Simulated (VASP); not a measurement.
VASP runs on CdSe (space group F-43m) share one base input (PBE GGA, plane waves, VASP's PBE PAW potentials (set 64)) and change the settings named in each case.

**INCAR**
```
! general
SYSTEM  = CdSe
PREC    = Accurate
ENCUT   = 300   ! plane-wave cut-off (eV)
LREAL   = .FALSE.
LASPH   = .TRUE.   ! aspherical one-centre terms

! electronic loop
EDIFF   = 1E-6   ! SCF stop (eV)
NELM    = 100
ALGO    = Normal
LMAXMIX = 4   ! l cut-off of mixed one-centre charges

! smearing
ISMEAR  = 0   ! Gaussian
SIGMA   = 0.01

! functional
GGA     = PE

! ions
ISIF    = 2   ! forces and stress, cell fixed

! output
LWAVE   = .FALSE.
LCHARG  = .FALSE.
```

POSCAR:
```
CdSe
1.0
  0.0000000000   3.0420240000   3.0420240000
  3.0420240000   0.0000000000   3.0420240000
  3.0420240000   3.0420240000   0.0000000000
Cd Se
1 1
direct
  0.0000000000   0.0000000000   0.0000000000
  0.7500000000   0.7500000000   0.7500000000
```

**KPOINTS**
```
Automatic mesh
0
Gamma
6 6 6
0 0 0
```

POTCAR, in this order: Cd Se (PBE.64 set). Program: vasp_std.

### Question
The input is changed, and against the base run the pressure decreases by 2.84 GPa; the band gap falls by 0.13 eV. Name the change that produced these shifts.
A) GGA_COMPAT = .FALSE., LNONCOLLINEAR = .TRUE., LSORBIT = .TRUE., MAGMOM = 0.0 0.0 0.0 0.0 0.0 0.0, program vasp_ncl
B) GGA = PS
C) KPOINTS 5×5×5 Γ-centred mesh

### Answer
B, GGA = PS

At this cut-off the stress carries a Pulay error, which pulls relaxed volumes low.

The structure comes from a computed database's CdSe entry; how it stands against other phases isn't given here. The cell was not relaxed at this level, and it may have been scaled.
